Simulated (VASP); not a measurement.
Calculation: RPBE GGA, VASP's PBE PAW potentials (set 64) (plane waves; VASP).

VASP ran on this input.

INCAR:
```
SYSTEM  =  PtSe2
PREC  =  Accurate; ENCUT  =  520; LREAL  =  .FALSE.
LASPH  =  .TRUE.; ICHARG  =  11
EDIFF  =  1E-7; NELM  =  100; ALGO  =  Normal
LMAXMIX  =  6
ISMEAR  =  0; SIGMA  =  0.05
GGA  =  RP
LWAVE  =  .FALSE.; LCHARG  =  .FALSE.; LORBIT  =  11
```

**KPOINTS**
```
k-points along high-symmetry lines
10
Line-mode
Reciprocal
  0.000000   0.000000   0.000000 ! GAMMA
  0.500000  -0.000000   0.000000 ! M

  0.500000  -0.000000   0.000000 ! M
  0.333333   0.333333   0.000000 ! K

  0.333333   0.333333   0.000000 ! K
  0.000000   0.000000   0.000000 ! GAMMA

  0.000000   0.000000   0.000000 ! GAMMA
  0.000000   0.000000   0.500000 ! A

  0.000000   0.000000   0.500000 ! A
  0.500000  -0.000000   0.500000 ! L

  0.500000  -0.000000   0.500000 ! L
  0.333333   0.333333   0.500000 ! H

  0.333333   0.333333   0.500000 ! H
  0.000000   0.000000   0.500000 ! A

  0.500000  -0.000000   0.500000 ! L
  0.500000  -0.000000   0.000000 ! M

  0.333333   0.333333   0.500000 ! H
  0.333333   0.333333   0.000000 ! K
```

POSCAR:
```
PtSe2
1.0
  1.8901551333  -3.2738449759   0.0000000000
  1.8901551333   3.2738449759   0.0000000000
  0.0000000000   0.0000000000   7.8645902659
Pt Se
1 2
Cartesian
  0.0000000000   0.0000000000   0.0000000000
  1.8901551333   1.0912838412   1.3055441709
  1.8901551333  -1.0912838412   6.5590460950
```

POTCAR, in this order: Pt Se (PBE.64 set). Program: vasp_std. Read from the step before: CHGCAR.

Q: What will the output report for the number of irreducible k-points (NKPTS), largest plane-wave count, number of space-group operations, FFT grid (NGX, NGY, NGZ)?

A: 
```json
{
  "number of irreducible k-points (NKPTS)": "90",
  "largest_plane_wave_count": "2640",
  "number_of_space_group_operations": "12",
  "FFT grid (NGX, NGY, NGZ)": "28 × 28 × 60"
}
```

The compound is PtSe2 in the 1T layered structure. It was relaxed first, which changed the volume by +59 %: RPBE without a dispersion correction barely binds the layers, so they drifted apart (c went from 5.08 to 7.86 Å). The real crystal is far more compact.
